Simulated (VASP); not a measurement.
# Pb₈O₇: saddle point by the improved dimer method

Pb₈O₇, defect, 15 atoms in the cell. PBE, improved dimer method; PAW potentials Pb_d, O (PBE set).

Path: a O atom hops into a neighbouring O vacancy; Atoms free in the vibrations (from 0): 1, 4, 6, 7, 11.

## Input

INCAR.step1:
```
ALGO = Normal
EDIFF = 1E-7
EDIFFG = -0.005
ENCUT = 400
IBRION = 2
ISIF = 2
ISMEAR = 0
ISYM = 0
KPAR = 8
LASPH = True
LCHARG = False
LREAL = False
LWAVE = False
NELM = 100
NSW = 100
POTIM = 0.5
PREC = Accurate
SIGMA = 0.05
```

INCAR.step2, as INCAR.step1 but for:
```
- EDIFF = 1E-7
- EDIFFG = -0.005
+ EDIFF = 1E-6
+ EDIFFG = -0.02
```

INCAR.step3, as INCAR.step2 but for:
```
- IBRION = 2
- ISIF = 2
- NSW = 100
- POTIM = 0.5
+ IBRION = 44
+ NSW = 600
```

INCAR.step4, as INCAR.step3 but for:
```
- EDIFF = 1E-6
- EDIFFG = -0.02
- IBRION = 44
- NSW = 600
+ EDIFF = 1E-7
+ IBRION = 5
+ NFREE = 2
+ NSW = 1
+ POTIM = 0.015
```

KPOINTS:
```
k-points
0
Gamma
  3 3 3
```

POSCAR.step1:
```
Pb8O7
1.0
   -3.9900000000      3.9900000000      5.0100000000
    3.9900000000     -3.9900000000      5.0100000000
    3.9900000000      3.9900000000     -5.0100000000
Pb O
8 7
Direct
    0.3800000000      0.6300000000      0.2500000000
    0.8800000000      0.1300000000      0.2500000000
    0.8800000000      0.6300000000      0.7500000000
    0.3800000000      0.1300000000      0.7500000000
    0.3700000000      0.1200000000      0.2500000000
    0.8700000000      0.6200000000      0.2500000000
    0.8700000000      0.1200000000      0.7500000000
    0.3700000000      0.6200000000      0.7500000000
    0.7500000000      0.7500000000      0.5000000000
    0.7500000000      0.2500000000      0.0000000000
    0.2500000000      0.7500000000      0.0000000000
    0.0000000000      0.0000000000      0.0000000000
    0.5000000000      0.5000000000      0.0000000000
    0.5000000000      0.0000000000      0.5000000000
    0.0000000000      0.5000000000      0.5000000000
```

POSCAR.step2:
```
Pb8O7
1.0
   -3.9900000000      3.9900000000      5.0100000000
    3.9900000000     -3.9900000000      5.0100000000
    3.9900000000      3.9900000000     -5.0100000000
Pb O
8 7
Direct
    0.3800000000      0.6300000000      0.2500000000
    0.8800000000      0.1300000000      0.2500000000
    0.8800000000      0.6300000000      0.7500000000
    0.3800000000      0.1300000000      0.7500000000
    0.3700000000      0.1200000000      0.2500000000
    0.8700000000      0.6200000000      0.2500000000
    0.8700000000      0.1200000000      0.7500000000
    0.3700000000      0.6200000000      0.7500000000
    0.7500000000      0.7500000000      0.5000000000
    0.7500000000      0.2500000000      0.0000000000
    0.2500000000      0.7500000000      0.0000000000
    0.2500000000      0.2500000000      0.5000000000
    0.5000000000      0.5000000000      0.0000000000
    0.5000000000      0.0000000000      0.5000000000
    0.0000000000      0.5000000000      0.5000000000
```

POSCAR.step3:
```
Pb8O7                                   
1.0
   -3.9900000000      3.9900000000      5.0100000000
    3.9900000000     -3.9900000000      5.0100000000
    3.9900000000      3.9900000000     -5.0100000000
Pb O
8 7
Direct
    0.3659780592      0.6307618751      0.2319040626
    0.8337089077      0.1160237871      0.2307523364
    0.8709050114      0.6176028411      0.7327536040
    0.3676715821      0.1267327349      0.7372887859
    0.3942556220      0.1126218159      0.2309304817
    0.8623774135      0.6069263316      0.2334232227
    0.8647321100      0.1164537765      0.7402972990
    0.3609429167      0.6121524785      0.7336353914
    0.7484848664      0.7466719026      0.4874318494
    0.7383018500      0.2401747744      0.9798460285
    0.2452509650      0.7418225335     -0.0218204138
    0.1183712111      0.1195963105      0.2352927959
    0.4906116815      0.4809638689      0.9754063743
    0.4982772518     -0.0083572135      0.4820423036
   -0.0132999630      0.4900424282      0.4817191046

   -0.0399463827     -0.0391473315     -0.0005258588
   -0.0634580970     -0.0633391219      0.0014562820
   -0.0354817476     -0.0597921495     -0.0122948024
   -0.0589940209     -0.0356009127      0.0132257321
   -0.0633406039     -0.0634582074     -0.0014550324
   -0.0391460713     -0.0399455490      0.0005236587
   -0.0597925049     -0.0354817757      0.0122955614
   -0.0356000554     -0.0589928409     -0.0132254564
   -0.0440448264     -0.0440455543      0.0000000543
   -0.0548930277     -0.0440460636      0.0245259364
   -0.0440460483     -0.0548935203     -0.0245258322
    0.6811892424      0.6811893297      0.0000010463
   -0.0435059824     -0.0435059092     -0.0000019212
   -0.0554342127     -0.0435062797      0.0234662467
   -0.0435056613     -0.0554341140     -0.0234656144
```

POSCAR.step4:
```
Pb8O7
1.0
   -3.9900000000      3.9900000000      5.0100000000
    3.9900000000     -3.9900000000      5.0100000000
    3.9900000000      3.9900000000     -5.0100000000
Pb O
8 7
Selective dynamics
Direct
    0.3825852688      0.6615915850      0.2328487364  F F F
    0.8605595698      0.0701964804      0.2325657764  T T T
    0.8890162194      0.6276610209      0.7699174898  F F F
    0.3519574787      0.0906893052      0.6954432562  F F F
    0.4172248656      0.1565010474      0.2324374140  T T T
    0.8391002328      0.5611493703      0.2328479392  F F F
    0.8795453059      0.1364015700      0.7820050798  T T T
    0.3301280877      0.5870808441      0.6834693595  T T T
    0.7636336955      0.7623708869      0.5307467663  F F F
    0.6939476255      0.1600231817      0.9671052595  F F F
    0.2573409356      0.7930206049      0.9696252153  F F F
    0.1355295120      0.1971810985      0.2325569073  T T T
    0.4659576315      0.4647200003      0.9353248869  F F F
    0.5208844127      0.0563425031      0.4957775368  F F F
    0.9591586438      0.4252607467      0.4982316029  F F F
```

POSCAR.step5:
```
Pb8O7
1.0
   -3.9900000000      3.9900000000      5.0100000000
    3.9900000000     -3.9900000000      5.0100000000
    3.9900000000      3.9900000000     -5.0100000000
Pb O
8 7
Selective dynamics
Direct
    0.3777897417      0.6312672833      0.2465220766  F F F
    0.8822502367      0.1275779359      0.2546725909  T T T
    0.8847450857      0.6312672719      0.7534776794  F F F
    0.3729051254      0.1275778235      0.7453271944  F F F
    0.3724221306      0.1270949027      0.2546728615  T T T
    0.8687327309      0.6152549346      0.2465223811  F F F
    0.8687327192      0.1222102259      0.7534779106  T T T
    0.3724220128      0.6177496206      0.7453272950  T T T
    0.7500000599      0.7499999136      0.4999999754  F F F
    0.7434191945      0.2434193548      0.9999998682  F F F
    0.2565807153      0.7565808831      0.0000001764  F F F
    0.0020091905      0.0020091726      0.0040189060  T T T
    0.4979908784      0.4979908702      0.9959811417  F F F
    0.4979907966      0.0020092064      0.4999999780  F F F
    0.0020093818      0.4979906011      0.4999999649  F F F
```

Commands (each step's output is kept before the next begins):
```
cat potpaw_PBE.64/Pb_d/POTCAR potpaw_PBE.64/O/POTCAR > POTCAR
cp INCAR.step1 INCAR
cp POSCAR.step1 POSCAR
mpirun -np 8 vasp_std > vasp.out
cp INCAR.step2 INCAR
cp POSCAR.step2 POSCAR
mpirun -np 8 vasp_std > vasp.out
# the block under the positions in POSCAR is the starting axis: the straight line between the two relaxed ends
cp INCAR.step3 INCAR
cp POSCAR.step3 POSCAR
mpirun -np 8 vasp_std > vasp.out
# POSCAR: the saddle point
cp INCAR.step4 INCAR
cp POSCAR.step4 POSCAR
mpirun -np 8 vasp_std > vasp.out
# POSCAR: the relaxed minimum
cp POSCAR.step5 POSCAR
mpirun -np 8 vasp_std > vasp.out
```

## Result

- Barrier (eV): 0.729
- Barrier with zero-point energies (eV): 0.713
- Imaginary frequency (cm⁻¹): 88
- Imaginary modes at the saddle: 1
- Attempt frequency (THz): 6.8
- Force evaluations of the dimer: 237
- Largest force left (eV/Å): 0.0170
- Ionic steps, all stages: 331
- Electronic steps, all stages: 2210

Vibrations (cm⁻¹; a negative value is imaginary):

| Mode | Minimum | Saddle |
|---|---|---|
| 1 | 369 | 508 |
| 2 | 320 | 219 |
| 3 | 301 | 115 |
| 4 | 123 | 111 |
| 5 | 115 | 106 |
| 6 | 112 | 101 |
| 7 | 103 | 96 |
| 8 | 102 | 91 |
| 9 | 96 | 87 |
| 10 | 89 | 86 |
| 11 | 74 | 77 |
| 12 | 68 | 64 |
| 13 | 61 | 62 |
| 14 | 46 | 40 |
| 15 | 38 | -88 |

Harmonic rate, classical:

| Temperature (K) | Jumps per second |
|---|---|
| 300 | 3.8 |
| 600 | 5.1e+06 |
| 900 | 5.6e+08 |

The cell is PbO (16 atoms) with one O atom missing.

Limits: the run has no spin polarisation, which an open-shell defect would need; the cell holds 15 atoms, so the vacancy or interstitial meets its own images and the barrier isn't that of a lone defect; the attempt frequency counts five atoms alone, the hopping one and four around it, while all others are held.

VASP 6.6.1 took 7144 s on 8 cores (Intel Xeon 6975P-C (Granite Rapids)), a shared host.
